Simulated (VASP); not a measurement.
# LiGeN (Cm) in VASP: notebook

One crystal, LiGeN, is run at these levels: PBE; tasks: band structure, Born charges and dielectric tensor.

Everything below comes from runs of VASP 6.6.1. Logs are shortened: lines on timing, memory, paths and dates and some standing lists are left out, and cuts for length are marked.

### Step 1. The crystal as given

The structure is monoclinic, space group Cm (No. 8). Conventional cell: a = 5.216 Å, b = 3.012 Å, c = 4.730 Å, α = 90.00°, β = 90.18°, γ = 90.00°. Li (site symmetry m) is surrounded by 3 N at 2.15 Å. Around Ge (site symmetry m) lie 3 N at 2.01 Å. Around N (site symmetry m) lie 3 Ge at 2.01 Å and 3 Li at 2.15 Å.

The cell was built by a generator and needn't be a form met in nature.

### Step 2. Band structure, PBE

POSCAR

```
LiGeN
1.0
    2.6080520000     -1.5060830000      0.0000000000
    2.6080520000      1.5060830000      0.0000000000
   -0.0145420000      0.0000000000      4.7298960000
Li Ge N
1 1 1
Direct
    0.8443320000      0.8443320000      0.0102980000
    0.1758900000      0.1758900000      0.5302760000
    0.5098030000      0.5098030000      0.7430170000
```

INCAR.step1

```
PREC = Accurate
ENCUT = 520
EDIFF = 1E-6
ISMEAR = 0
SIGMA = 0.03
LREAL = False
LASPH = True
NELM = 80
ALGO = Normal
ISIF = 2
LWAVE = False
LCHARG = True
GGA = PE
NBANDS = 18
KPAR = 4
```

KPOINTS.step1

```
regular mesh
0
Gamma
  10 10 6
```

INCAR.step2

```
PREC = Accurate
ENCUT = 520
EDIFF = 1E-6
ISMEAR = 0
SIGMA = 0.05
LREAL = False
LASPH = True
NELM = 80
ALGO = Normal
ISIF = 2
LWAVE = False
LCHARG = False
GGA = PE
NBANDS = 18
KPAR = 4
ICHARG = 11
```

KPOINTS.step2

```
path GYFLI,I1ZF1,YX1,XGN,MG
20
line-mode
reciprocal
 0.0000000000  0.0000000000  0.0000000000  G
 0.5000000000  0.5000000000 -1.0000000000  Y

 0.5000000000  0.5000000000 -1.0000000000  Y
 0.1984991594  0.1984991594 -1.4955309843  F

 0.1984991594  0.1984991594 -1.4955309843  F
 0.5000000000  0.5000000000 -0.5000000000  L

 0.5000000000  0.5000000000 -0.5000000000  L
 0.6669127358  0.3330872642 -0.5000000000  I

 0.3330872642 -0.3330872642  0.5000000000  I1
 0.0000000000  0.0000000000  0.5000000000  Z

 0.0000000000  0.0000000000  0.5000000000  Z
 0.8015008406  0.8015008406  0.4955309843  F1

 0.5000000000  0.5000000000 -1.0000000000  Y
 0.5658055164  0.4341944836 -1.0000000000  X1

 0.4341944836 -0.4341944836  0.0000000000  X
 0.0000000000  0.0000000000  0.0000000000  G

 0.0000000000  0.0000000000  0.0000000000  G
 0.5000000000  0.0000000000 -0.5000000000  N

 0.5000000000  0.0000000000  0.0000000000  M
 0.0000000000  0.0000000000  0.0000000000  G
```

Potentials or basis: VASP PAW PBE potentials, release 64 (Li_sv, Ge_d, N).

Launch:

```bash
$ cat potpaw_PBE.64/Li_sv/POTCAR potpaw_PBE.64/Ge_d/POTCAR potpaw_PBE.64/N/POTCAR > POTCAR
$ cp INCAR.step1 INCAR
$ cp KPOINTS.step1 KPOINTS
$ mpirun -np 4 vasp_std > vasp.out
$ cp INCAR.step2 INCAR
$ cp KPOINTS.step2 KPOINTS
$ mpirun -np 4 vasp_std > vasp.out
```

OUTCAR:

```text
PREC = Accurate
   ENCUT = 520
   EDIFF = 1E-6
   ISMEAR = 0
   LREAL = False
   LASPH = True
   NELM = 80
   ISIF = 2
   GGA = PE
   ICHARG = 11

 ion  position               nearest neighbor table
   1  0.844  0.844  0.010-   3 2.15   3 2.15   3 2.15
   2  0.176  0.176  0.530-   3 2.01   3 2.01   3 2.01
   3  0.510  0.510  0.743-   2 2.01   2 2.01   2 2.01   1 2.15   1 2.15   1 2.15

  LATTYP: Found a base centered monoclinic cell.
 ALAT       =     5.2161040000
 B/A-ratio  =     0.5774742988
 C/A-ratio  =     0.9067914203
 COS(beta)  =    -0.0030744717

  Lattice vectors:

 A1 = (   2.6080520000,  -1.5060830000,   0.0000000000)
 A2 = (   2.6080520000,   1.5060830000,   0.0000000000)
 A3 = (  -0.0145420000,   0.0000000000,   4.7298960000)

Analysis of symmetry for initial positions (statically):
=====================================================================
 Subroutine PRICEL returns:
 Original cell was already a primitive cell.

 Routine SETGRP: Setting up the symmetry group for a
 base centered monoclinic supercell.

 Subroutine GETGRP returns: Found  2 space group operations
 (whereof  2 operations were pure point group operations)
 out of a pool of  4 trial point group operations.

The static configuration has the point symmetry C_1h.

Analysis of symmetry for dynamics (positions and initial velocities):
=====================================================================
 Subroutine PRICEL returns:
 Original cell was already a primitive cell.

 Routine SETGRP: Setting up the symmetry group for a
 base centered monoclinic supercell.

 Subroutine GETGRP returns: Found  2 space group operations
 (whereof  2 operations were pure point group operations)
 out of a pool of  4 trial point group operations.

The dynamic configuration has the point symmetry C_1h.

 Subroutine INISYM returns: Found  2 space group operations
 (whereof  2 operations are pure point group operations),
 and found     1 'primitive' translations

----------------------------------------------------------------------------------------

                                     Primitive cell

  volume of cell :      37.1575

  direct lattice vectors                    reciprocal lattice vectors
     2.608052000 -1.506083000  0.000000000     0.191713969 -0.331987015  0.000589422
     2.608052000  1.506083000  0.000000000     0.191713969  0.331987015  0.000589422
    -0.014542000  0.000000000  4.729896000     0.000000000  0.000000000  0.211421139

  length of vectors
     3.011680799  3.011680799  4.729918355     0.383366628  0.383366628  0.211421139

  position of ions in fractional coordinates (direct lattice)
     0.844332000  0.844332000  0.010298000
     0.175890000  0.175890000  0.530276000
     0.509803000  0.509803000  0.743017000

  ion indices of the primitive-cell ions
   primitive index   ion index
                 1           1
                 2           2
                 3           3

----------------------------------------------------------------------------------------

 KPOINTS: path GYFLI,I1ZF1,YX1,XGN,MG

Interpolating k-points between supplied coordinates.

 Line segments in fractional coordinates (reciprocal lattice):
    0.000000  0.000000  0.000000  ...  0.500000  0.500000 -1.000000
    0.500000  0.500000 -1.000000  ...  0.198499  0.198499 -1.495531
    0.198499  0.198499 -1.495531  ...  0.500000  0.500000 -0.500000
    0.500000  0.500000 -0.500000  ...  0.666913  0.333087 -0.500000
    0.333087 -0.333087  0.500000  ...  0.000000  0.000000  0.500000
    0.000000  0.000000  0.500000  ...  0.801501  0.801501  0.495531
    0.500000  0.500000 -1.000000  ...  0.565806  0.434194 -1.000000
    0.434194 -0.434194  0.000000  ...  0.000000  0.000000  0.000000
    0.000000  0.000000  0.000000  ...  0.500000  0.000000 -0.500000
    0.500000  0.000000  0.000000  ...  0.000000  0.000000  0.000000

 Generated    20 points on each line segment, for a total of    200 k-points:

 Following reciprocal coordinates:
            Coordinates               Weight
  0.000000  0.000000  0.000000      0.005000
  0.026316  0.026316 -0.052632      0.005000
  0.052632  0.052632 -0.105263      0.005000
  0.078947  0.078947 -0.157895      0.005000
  0.105263  0.105263 -0.210526      0.005000
  0.131579  0.131579 -0.263158      0.005000
[... 16 lines left out ...]
  0.468263  0.468263 -1.052161      0.005000
  0.452395  0.452395 -1.078242      0.005000
 [... further k-points ...]
   k-points           NKPTS =    200   k-points in BZ     NKDIM =    200   number of bands    NBANDS=     18
   number of dos      NEDOS =    301   number of ions     NIONS =      3
   total plane-waves  NPLWV =  20736
   dimension x,y,z NGX =    24 NGY =   24 NGZ =   36
   dimension x,y,z NGXF=    48 NGYF=   48 NGZF=   72
   ions per type =               1   1   1
   NGX,Y,Z   is equivalent  to a cutoff of  13.25, 13.25, 12.65 a.u.
   NGXF,Y,Z  is equivalent  to a cutoff of  26.50, 26.50, 25.31 a.u.
 SYSTEM =  unknown system
   PREC   = accura    normal or accurate (medium, high low for compatibility)
   ISTART =      0    job   : 0-new  1-cont  2-samecut
   ICHARG =     11    charge: 1-file 2-atom 10-const
   ISPIN  =      1    spin polarized calculation?
   LNONCOLLINEAR =      F non collinear calculations
   LSORBIT =      F    spin-orbit coupling
   LASPH  =      T    aspherical Exc in radial PAW
   ENCUT  =  520.0 eV  38.22 Ry    6.18 a.u.   5.60  5.60  8.79*2*pi/ulx,y,z
   NELM   =     80;   NELMIN=  2; NELMDL=  0     # of ELM steps
   EDIFF  = 0.1E-05   stopping-criterion for ELM
   LREAL  =      F    real-space projection
   EDIFFG = 0.1E-04   stopping-criterion for IOM
   NSW    =      0    number of steps for IOM
   IBRION =     -1    ionic relax: 0-MD 1-quasi-New 2-CG
   NFREE  =      0    steps in history (QN), initial steepest desc. (CG)
   ISIF   =      2    stress and relaxation
   ISYM   =      2    0-nonsym 1-usesym 2-fastsym
   POTIM  = 0.5000    time-step for ionic-motion
   TEBEG  =    0.0;   TEEND  =   0.0 temperature during run
   PSTRESS=    0.0 pullay stress
   NELECT =      22.0000    total number of electrons
   NUPDOWN=      -1.0000    fix difference up-down
   EMIN   =  10.00;   EMAX   =-10.00  energy-range for DOS
   EFERMI =   0.00;   METHOD = LEGACY
   ISMEAR =     0;   SIGMA  =   0.05  broadening in eV -4-tet -1-fermi 0-gaus
   EFERMI_NEDOS =   21; number of points for ismear=-14 and -15
   IALGO  =     38    algorithm
   IMIX   =      4    mixing-type and parameters
     AMIX     =   0.40;   BMIX     =  1.00
     AMIX_MAG =   1.60;   BMIX_MAG =  1.00
  volume/ion in A,a.u.               =      12.39        83.58
  Fermi-wavevector in a.u.,A,eV,Ry     =   1.374675  2.597760 25.711369  1.889732
  Thomas-Fermi vector in A             =   2.500080
   LORBIT       =      0    0 simple, 1 ext, 2 COOP (PROOUT), +10 PAW based schemes
   GGA     = PE    functional components
   LHFCALC =     F    Hartree Fock is set to
   AEXX    =    0.0000 exact exchange contribution
   IVDW    =     0    specifies the selected vdW correction
   LEPSILON=     F    determine dielectric tensor
   LRPA    =     F    only Hartree local field effects (RPA)
 non-spin polarized calculation
 Gauss-broadening in eV      SIGMA  =   0.05
  energy-cutoff  :      520.00
  volume of cell :       37.16
 maximum number of plane-waves:      1018
 NGX is ok and might be reduce to    24

 number of electron      22.0000001 magnetization

 Free energy of the ion-electron system (eV)
  ---------------------------------------------------
  ext. energy  EPLUGINS =         0.00000000
  ---------------------------------------------------
  free energy    TOTEN  =       -15.01394775 eV

  energy without entropy =      -15.01394775  energy(sigma->0) =      -15.01394775

 E-fermi :   4.8054     XC(G=0): -10.3757

 val. band max:        4.5002527321   @ k =   0.1402  -0.1402   0.5000
 cond. band min:       5.7610374887   @ k =   0.5000   0.0000   0.0000
 fundamental gap:      1.2607847566
 Fermi energy:         4.8054365851

 k-point     1 :       0.0000    0.0000    0.0000
  band No.  band energies     occupation
      1     -40.5639      2.00000
      2     -19.4382      2.00000
      3     -19.4380      2.00000
      4     -19.3260      2.00000
      5     -19.2929      2.00000
      6     -19.2929      2.00000
[... 10 lines left out ...]
     17      19.7627      0.00000
     18      19.8302      0.00000

 k-point     2 :       0.0263    0.0263   -0.0526
  band No.  band energies     occupation
      1     -40.5638      2.00000
      2     -19.4384      2.00000
      3     -19.4376      2.00000
      4     -19.3256      2.00000
      5     -19.2934      2.00000
      6     -19.2930      2.00000
[... 10 lines left out ...]
     17      19.5602      0.00000
     18      19.6816      0.00000

 k-point     3 :       0.0526    0.0526   -0.1053
  band No.  band energies     occupation
      1     -40.5635      2.00000
      2     -19.4395      2.00000
      3     -19.4357      2.00000
      4     -19.3243      2.00000
      5     -19.2948      2.00000
      6     -19.2933      2.00000
[... 10 lines left out ...]
     17      19.0993      0.00000
     18      19.4923      0.00000

 k-point     4 :       0.0789    0.0789   -0.1579
  band No.  band energies     occupation
      1     -40.5629      2.00000
      2     -19.4413      2.00000
      3     -19.4326      2.00000
      4     -19.3222      2.00000
      5     -19.2968      2.00000
      6     -19.2937      2.00000
[... 375 lines left out ...]
      4     -19.3470      2.00000
      5     -19.3030      2.00000
      6     -19.2512      2.00000
[... 10 lines left out ...]
     17      16.8753      0.00000
     18      17.0102      0.00000

 k-point    23 :       0.4683    0.4683   -1.0522
  band No.  band energies     occupation
      1     -40.5478      2.00000
      2     -19.5017      2.00000
      3     -19.3595      2.00000
      4     -19.3476      2.00000
      5     -19.3030      2.00000
      6     -19.2517      2.00000
[... 10 lines left out ...]
     17      16.8725      0.00000
     18      17.0459      0.00000

 k-point    24 :       0.4524    0.4524   -1.0782
  band No.  band energies     occupation
      1     -40.5480      2.00000
      2     -19.5008      2.00000
      3     -19.3588      2.00000
      4     -19.3486      2.00000
      5     -19.3030      2.00000
      6     -19.2525      2.00000
[... 10 lines left out ...]
     17      16.8684      0.00000
     18      17.1028      0.00000

 [... further k-points ...]

------------------------ aborting loop because EDIFF is reached ----------------------------------------

  FORCE on cell =-STRESS in cart. coord.  units (eV):
  Direction    XX          YY          ZZ          XY          YZ          ZX
  --------------------------------------------------------------------------------------
  -------------------------------------------------------------------------------------
  Total        2.6265771     -4.3723001     -0.3524193      0.0000000      0.0000000     -1.0968013
  in kB      113.2541182   -188.5271087    -15.1957997      0.0000000      0.0000000    -47.2924505
  external PRESSURE =     -30.1562634 kB  Pullay stress =       0.0000000 kB

 VOLUME and BASIS-vectors are now :
 -----------------------------------------------------------------------------
  energy-cutoff  :      520.00
  volume of cell :       37.16
      direct lattice vectors                 reciprocal lattice vectors
     2.608052000 -1.506083000  0.000000000     0.191713969 -0.331987015  0.000589422
     2.608052000  1.506083000  0.000000000     0.191713969  0.331987015  0.000589422
    -0.014542000  0.000000000  4.729896000     0.000000000  0.000000000  0.211421139

 POSITION                                       TOTAL-FORCE (eV/Angst)
 -----------------------------------------------------------------------------------
      4.40397      0.00000      0.04871        -0.094994      0.000000     -0.071053
      0.90975      0.00000      2.50815         0.874622      0.000000     -0.050990
      2.64838      0.00000      3.51439        -0.779628      0.000000      0.122043
 -----------------------------------------------------------------------------------
    total drift:                               -0.099624     -0.000000     -0.026658

  FREE ENERGIE OF THE ION-ELECTRON SYSTEM (eV)
  ---------------------------------------------------
  free  energy   TOTEN  =       -15.0139477513 eV

  energy  without entropy=      -15.0139477513  energy(sigma->0) =      -15.01394775
```

Run time: 22 s. Hardware: 4 MPI ranks of Intel Xeon 6975P-C (Granite Rapids), shared host; peak memory 0.24 GiB.

Results:

| Item | Value |
| --- | --- |
| Band gap on the k mesh | 1.27 eV, indirect (least direct gap 2.11 eV) |
| Band gap along the path | 1.26 eV, indirect (least direct gap 2.11 eV) |

Levels at the corners of the path, in eV from the valence-band top:
```csv
point,band 9,band 10,band 11,band 12,band 13,band 14
Γ,-2.31,-1.03,-1.02,3.63,7.59,8.25
Y,-3.45,-2.62,-0.85,1.28,5.20,6.14
Y,-3.45,-2.62,-0.85,1.28,5.20,6.14
F,-3.51,-1.62,-0.03,3.87,5.54,8.26
F,-3.51,-1.62,-0.03,3.87,5.54,8.26
L,-4.15,-2.57,-1.23,2.36,5.34,7.45
L,-4.15,-2.57,-1.23,2.36,5.34,7.45
I,-5.56,-3.24,-1.19,2.38,5.61,7.49
I1,-5.56,-3.24,-1.19,2.38,5.61,7.49
Z,-1.02,-1.01,-0.25,2.61,7.10,8.45
Z,-1.02,-1.01,-0.25,2.61,7.10,8.45
F1,-3.51,-1.62,-0.03,3.87,5.54,8.26
Y,-3.45,-2.62,-0.85,1.28,5.20,6.14
X1,-3.97,-2.99,-0.64,1.72,5.22,6.29
X,-3.97,-2.99,-0.64,1.72,5.22,6.29
Γ,-2.31,-1.03,-1.02,3.63,7.59,8.25
Γ,-2.31,-1.03,-1.02,3.63,7.59,8.25
N,-4.15,-2.56,-1.23,2.38,5.32,7.45
M,-3.45,-2.61,-0.85,1.26,5.21,6.18
Γ,-2.31,-1.03,-1.02,3.63,7.59,8.25
```

Caveat: the cutoff is under 1.25 times the usual one of these potentials, so pressure, stress and relaxed cells hold a basis-set (Pulay) error; the log is that of the step along the path at fixed density, whose energy, stress, charges and moments have no meaning.

[end of part 1 of 2]
